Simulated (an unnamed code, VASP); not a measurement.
# Ti in two plane-wave programs, part 2 of 2

One calculation is typed for both programs; each brings its own data sets and cutoff. How far apart do they land?  The cell is taken from a series of runs on this material, whose earlier steps may have relaxed or scaled it; both programs get it as it stands.

VASP 6.6.1 and the unnamed code.

So far. Step 2 (unnamed code: single point, LDA): The run ends at a pressure of 0.10 GPa, with forces up to 0.16 eV/Å. Step 3 (VASP: single point, LDA): The run ends at a pressure of -0.23 GPa, with forces up to 0.15 eV/Å.

## (5) VASP: single point, LDA

Level of this step: LDA; plane waves and PAW (Ti_sv) (VASP).

With cell and atoms fixed, the geometry can't cause a difference; cores, projectors, grids and the points listed under the comparison can.

INCAR reads:

```
SYSTEM = Ti
PREC = Accurate
ENCUT = 500
EDIFF = 1E-06
NELM = 120
ISMEAR = 1
SIGMA = 0.2
LREAL = .FALSE.
ALGO = Normal
GGA = PW92
NBANDS = 44
LASPH = .TRUE.
LORBIT = 11
LWAVE = .FALSE.
LCHARG = .FALSE.
ISIF = 2
GGA_COMPAT = .FALSE.
KPAR = 2
```

POSCAR reads:

```
Ti
1.0
    1.5821734396     -1.5821734396     -1.5821734396
   -4.7465203189     -1.5821734396     -1.5821734396
   -1.5821734396      4.7465203189     -4.7465203189
Ti
6
Direct
    0.1666661741      0.8333334064      0.6666667575
    0.3740679694      0.6606243937      0.3258186722
    0.6666661741      0.3333334064      0.6666667575
    0.5407346360      0.4939577271      0.9924853388
    0.7925977122      0.1727090857      0.3408481761
    0.9592643788      0.0060424190      0.0075148428
```

KPOINTS reads:

```
Automatic mesh
0
Gamma
14 8 6
0 0 0
```

The projector-augmented-wave data sets are Ti_sv (LDA family, release 64).

Started as:

```console
$ mpirun -np 2 vasp_std
```

Numbers of over 12 decimals in the logs are rounded to 6 here.

The log of the run:

```text
[banner, memory and clock lines left out]
running    2 mpi-ranks, on    1 nodes
[...]
[... a notice as in an earlier step ...]

 LDA part: xc-table for (Slater(with rela. corr.)+PW92), standard interpolation
 POSCAR, INCAR and KPOINTS ok, starting setup
[...]
entering main loop
       N       E                     dE             d eps       ncg     rms          rms(c)
DAV:   1     0.975972457055E+03    0.97597E+03   -0.35021E+04 29920   0.201E+03
DAV:   2     0.772799765853E+02   -0.89869E+03   -0.88545E+03 29920   0.620E+02
DAV:   3    -0.395119635127E+02   -0.11679E+03   -0.11320E+03 46936   0.190E+02
DAV:   4    -0.551594585777E+02   -0.15647E+02   -0.15410E+02 45124   0.610E+01
[...]
DAV:  15    -0.507548753389E+02    0.90553E-05   -0.85930E-05 42352   0.804E-02    0.170E-02
DAV:  16    -0.507548704148E+02    0.49241E-05   -0.18160E-05 38020   0.344E-02    0.545E-03
DAV:  17    -0.507548710218E+02   -0.60701E-06   -0.28983E-06 22200   0.145E-02
   1 F= -.50754871E+02 E0= -.50755153E+02  d E =0.845063E-03
```

OUTCAR, selected parts (step 5):

```text
  Total       -0.0804549      0.0628794      0.0516874     -0.6105217     -0.0189061     -0.2309742
  in kB       -1.3560926      1.0598528      0.8712080    -10.2905398     -0.3186688     -3.8931455
  external PRESSURE =       0.1916560 kB  Pullay stress =       0.0000000 kB

 POSITION                                       TOTAL-FORCE (eV/Angst)
 -----------------------------------------------------------------------------------
     -4.74652      1.58217     -4.74652         0.000000     -0.000000      0.000000
     -3.05933     -0.09056     -3.18357        -0.032622     -0.077137     -0.038542
     -1.58217      1.58217     -4.74652         0.000000     -0.000000      0.000000
     -3.05933      3.07379     -6.34791         0.154088     -0.095843     -0.092555
     -0.10502      0.09056     -3.14513        -0.154088      0.095843      0.092555
      1.47715     -1.49161     -1.56295         0.032622      0.077137      0.038542
 -----------------------------------------------------------------------------------
    total drift:                               -0.068607     -0.034328      0.068503

  FREE ENERGIE OF THE ION-ELECTRON SYSTEM (eV)
  ---------------------------------------------------
  free  energy   TOTEN  =       -50.7548710218 eV

  energy  without entropy=      -50.7557160853  energy(sigma->0) =      -50.75515271

[... 2 parts as in an earlier step ...]

[... 1 further part left out ...]
[key lines of the parts left out:]
E-fermi :   8.8406
```

The run ends at a pressure of 0.02 GPa, with forces up to 0.20 eV/Å.

## (6) the unnamed code: single point, LDA

The same cell, functional (in two slightly different forms), mesh and smearing now go to the unnamed code, which takes its cutoff from its data sets.

The cell is taken from a series of runs on this material, whose earlier steps may have relaxed or scaled it; both programs get it as it stands.

input.yaml reads:

```yaml
crystal:
  lattice:
    - [1.5821734396, -1.5821734396, -1.5821734396]
    - [-4.7465203189, -1.5821734396, -1.5821734396]
    - [-1.5821734396, 4.7465203189, -4.7465203189]
  atoms:
    - { symbol: Ti, position: [0.1666661741, 0.8333334064, 0.6666667575] }
    - { symbol: Ti, position: [0.3740689545, 0.6606242476, 0.3258184905] }
    - { symbol: Ti, position: [0.6666671593, 0.3333332603, 0.6666665758] }
    - { symbol: Ti, position: [0.540734636, 0.4939577271, -0.0075146611] }
    - { symbol: Ti, position: [0.7925977122, 0.1727090857, 0.3408481762] }
    - { symbol: Ti, position: [-0.040734636, 0.0060422729, 0.0075146611] }
kpoints:
  mp_grid: { grid: [14, 8, 6] }
hamiltonian:
  xc: lda
  pseudopotentials: { kind: paw, paw: { folder: soft_1 }, xc_functional: pbe }
scf:
  occupations: { method: methfessel_paxton, width: 0.2 }
output:
  forces: true
  stress: true
  eigenvalues: true
```

Started as:

```console
$ dft run input.yaml --threads 8 --pin off --max-ram 16384MiB --backend cpu --events-out ev --progress --plain --runs-dir out
```

The log of the run:

```text
[...]
Crystal: 6 atoms, lattice volume = 95.055 Å³
Basis set: ecut = 420 eV, 1859 PW (Γ)
Bands: 44, of which v1, the nominal top of the filled ones, is band 36 counted from 1 (35 counted from 0)
Symmetry: 2 space group operations
[...]
k-points: 340 of 672
[...]
k-point 0: bands = [... 32 lower, 13.7437, 14.0393, 14.0576, 14.3719, 14.3885, 14.7225, 14.7269, 15.1633, ... 4 higher]
  k-point 1: bands = [... 32 lower, 13.7157, 13.8616, 14.1583, 14.2835, 14.5963, 14.9887, 15.0316, 15.1445, ... 4 higher]
  k-point 2: bands = [... 32 lower, 13.6749, 13.8051, 14.1709, 14.5381, 14.7868, 14.9758, 15.0288, 15.1694, ... 4 higher]
  k-point 339: bands = [... 32 lower, 13.6527, 13.6600, 14.0736, 14.1272, 14.2248, 14.2528, 14.7434, 14.7519, ... 4 higher]
[key lines of the parts left out:]
SCF converged after 8 iterations
Free energy (F): -14701.370485 eV
Fermi energy:    14.198125 eV
P = ⅓ Tr σ = 0.3320 GPa (3.320 kbar)
```

The job ended after 3.9 s (8 threads of AMD EPYC 9B45 (Zen 5), shared host; peak memory 1.3 GiB).

The run ends at a pressure of 0.33 GPa, with forces up to 0.21 eV/Å.

## (7) Differences

Compared:

| quantity | unnamed code | VASP | difference |
| --- | --- | --- | --- |
| pressure (GPa) | 0.33 | 0.02 | +0.31 |

Forces (eV/Å; atoms numbered as in POSCAR):

```
atom         unnamed x, y, z            VASP x, y, z
 Ti1     0.000, 0.000, 0.000     0.000, 0.000, 0.000
 Ti2  -0.034, -0.077, -0.039  -0.033, -0.077, -0.039
 Ti3     0.000, 0.000, 0.000     0.000, 0.000, 0.000
 Ti4   0.156, -0.097, -0.093   0.154, -0.096, -0.093
 Ti5    -0.156, 0.097, 0.093    -0.154, 0.096, 0.093
 Ti6     0.034, 0.077, 0.039     0.033, 0.077, 0.039
```

The forces differ by 0.9 meV/Å r.m.s., which is 1.2 % of the r.m.s. force of 0.07 eV/Å (both taken over all components).

## (8) the unnamed code: single point, LDA

A single point gives forces, pressure and levels at one fixed geometry, so differences don't come from the geometry; what else differs is listed under the comparison.

The cell is taken from a series of runs on this material, whose earlier steps may have relaxed or scaled it; both programs get it as it stands.

input.yaml, the sections that differ from step 6:

```yaml
crystal:
  lattice:
    - [1.5821734396, -1.5821734396, -1.5821734396]
    - [-4.7465203189, -1.5821734396, -1.5821734396]
    - [-1.5821734396, 4.7465203189, -4.7465203189]
  atoms:
    - { symbol: Ti, position: [0.1666658926, 0.8333334482, 0.6666668095] }
    - { symbol: Ti, position: [0.3973464523, 0.6571714368, 0.3215242946] }
    - { symbol: Ti, position: [0.6666674407, 0.3333332185, 0.6666665239] }
    - { symbol: Ti, position: [0.5640115709, 0.4905049997, -0.0118087532] }
    - { symbol: Ti, position: [0.7693202144, 0.1761618966, 0.3451423721] }
    - { symbol: Ti, position: [-0.0640115709, 0.0094950003, 0.0118087532] }
# kpoints, hamiltonian, scf, output: as in step 6
```

The log of the run:

```text
[...]
Crystal: 6 atoms, lattice volume = 95.055 Å³
Basis set: ecut = 420 eV, 1859 PW (Γ)
Bands: 44, of which v1, the nominal top of the filled ones, is band 36 counted from 1 (35 counted from 0)
Symmetry: 2 space group operations
[...]
k-points: 340 of 672
[...]
k-point 0: bands = [... 32 lower, 13.7697, 14.0699, 14.1000, 14.3142, 14.3357, 14.7891, 14.8137, 15.0846, ... 4 higher]
  k-point 1: bands = [... 32 lower, 13.7032, 13.9024, 14.1201, 14.3090, 14.6023, 15.0171, 15.0398, 15.1033, ... 4 higher]
  k-point 2: bands = [... 32 lower, 13.6647, 13.8816, 14.1437, 14.5413, 14.8049, 14.9904, 15.0101, 15.2394, ... 4 higher]
  k-point 339: bands = [... 32 lower, 13.5667, 13.6003, 14.0964, 14.1257, 14.2009, 14.2630, 14.8597, 14.8799, ... 4 higher]
[key lines of the parts left out:]
SCF converged after 8 iterations
Free energy (F): -14701.381776 eV
Fermi energy:    14.210265 eV
P = ⅓ Tr σ = 0.7673 GPa (7.673 kbar)
```

Elapsed: 3.7 s, on 8 threads of AMD EPYC 9B45 (Zen 5), shared host; peak memory 1.3 GiB.

The run ends at a pressure of 0.77 GPa, with forces up to 0.30 eV/Å.

## (9) VASP: single point, LDA

The same cell, functional (in two slightly different forms), mesh and smearing now go to VASP, with its own data sets and cutoff.

INCAR is that of step 5.

POSCAR reads:

```
Ti
1.0
    1.5821734396     -1.5821734396     -1.5821734396
   -4.7465203189     -1.5821734396     -1.5821734396
   -1.5821734396      4.7465203189     -4.7465203189
Ti
6
Direct
    0.1666658926      0.8333334482      0.6666668095
    0.3973449042      0.6571716664      0.3215245802
    0.6666658926      0.3333334482      0.6666668095
    0.5640115709      0.4905049997      0.9881912468
    0.7693202144      0.1761618966      0.3451423722
    0.9359868810      0.0094952299      0.0118090388
```

KPOINTS is that of step 5.

Started as:

```console
$ mpirun -np 2 vasp_std
```

The log of the run:

```text
[... set-up lines as in an earlier step ...]
 entering main loop
       N       E                     dE             d eps       ncg     rms          rms(c)
DAV:   1     0.974338772566E+03    0.97434E+03   -0.34865E+04 29920   0.201E+03
DAV:   2     0.780164435337E+02   -0.89632E+03   -0.88310E+03 29920   0.620E+02
DAV:   3    -0.391461500123E+02   -0.11716E+03   -0.11360E+03 46776   0.190E+02
DAV:   4    -0.551638089702E+02   -0.16018E+02   -0.15771E+02 45984   0.615E+01
[...]
DAV:  15    -0.507662877212E+02    0.12237E-04   -0.33905E-04 37816   0.182E-01    0.192E-02
DAV:  16    -0.507662902152E+02   -0.24940E-05   -0.54854E-05 38908   0.699E-02    0.968E-03
DAV:  17    -0.507662898870E+02    0.32828E-06   -0.62130E-06 28484   0.243E-02
   1 F= -.50766290E+02 E0= -.50766713E+02  d E =0.126971E-02
```

From OUTCAR (step 9):

```text
  Total        0.1845308      0.4002933      0.1616864     -1.0976751     -0.0632053     -0.3451263
  in kB        3.1103261      6.7470733      2.7252763    -18.5016673     -1.0653451     -5.8172156
  external PRESSURE =       4.1942253 kB  Pullay stress =       0.0000000 kB

 POSITION                                       TOTAL-FORCE (eV/Angst)
 -----------------------------------------------------------------------------------
     -4.74652      1.58218     -4.74652        -0.000000     -0.000000      0.000000
     -2.99932     -0.14231     -3.19455        -0.292769      0.029696     -0.042603
     -1.58218      1.58218     -4.74652        -0.000000     -0.000000      0.000000
     -2.99932      3.02204     -6.35890         0.063774     -0.025566     -0.209521
     -0.16503      0.14231     -3.13414        -0.063774      0.025566      0.209521
      1.41714     -1.43986     -1.55197         0.292769     -0.029696      0.042603
 -----------------------------------------------------------------------------------
    total drift:                               -0.107919     -0.053934      0.108058

  FREE ENERGIE OF THE ION-ELECTRON SYSTEM (eV)
  ---------------------------------------------------
  free  energy   TOTEN  =       -50.7662898870 eV

  energy  without entropy=      -50.7675595981  energy(sigma->0) =      -50.76671312

[... 2 parts as in an earlier step ...]

[... 1 further part left out ...]
[key lines of the parts left out:]
E-fermi :   8.8513
```

The run ends at a pressure of 0.42 GPa, with forces up to 0.30 eV/Å.

## (10) Comparison

Both answers:

```
      quantity  unnamed  VASP  difference
pressure (GPa)    0.77  0.42       +0.35
```

Forces (eV/Å; atoms numbered as in POSCAR):

| atom | unnamed code x, y, z | VASP x, y, z |
| --- | --- | --- |
| Ti1 | 0.000, 0.000, 0.000 | 0.000, 0.000, 0.000 |
| Ti2 | -0.298, 0.032, -0.043 | -0.293, 0.030, -0.043 |
| Ti3 | 0.000, 0.000, 0.000 | 0.000, 0.000, 0.000 |
| Ti4 | 0.064, -0.027, -0.212 | 0.064, -0.026, -0.210 |
| Ti5 | -0.064, 0.027, 0.212 | -0.064, 0.026, 0.210 |
| Ti6 | 0.298, -0.032, 0.043 | 0.293, -0.030, 0.043 |

The forces differ by 2.1 meV/Å r.m.s., which is 1.7 % of the r.m.s. force of 0.12 eV/Å (both taken over all components).

## (11) Outcome

```yaml
r_m_s_force_difference_single_point_lda: 0.59 meV/Å
r_m_s_force_difference_single_point_lda: 0.86 meV/Å
r_m_s_force_difference_single_point_lda: 2.1 meV/Å
```

What this shows: The r.m.s. force difference is 2.1 meV/Å (single point, LDA), within the 12 meV/Å picked in this series as the mark of a large difference. 2 further runs on this material are not shown. How closely two codes agree says nothing of how well the functional describes the real material.

[Lines on the potential files, build, host, timing and source positions are cut from VASP's logs without a mark.]

[Logs are printed without paths, hosts, clocks, repeated set-up lines and the standing remarks that a program may print on its own settings, such as how far it seeks lower states.]

[Hosts, paths, dates, database ids (printed as entryN), source tags and the programs' standing remarks are cut or masked in the printed files.]
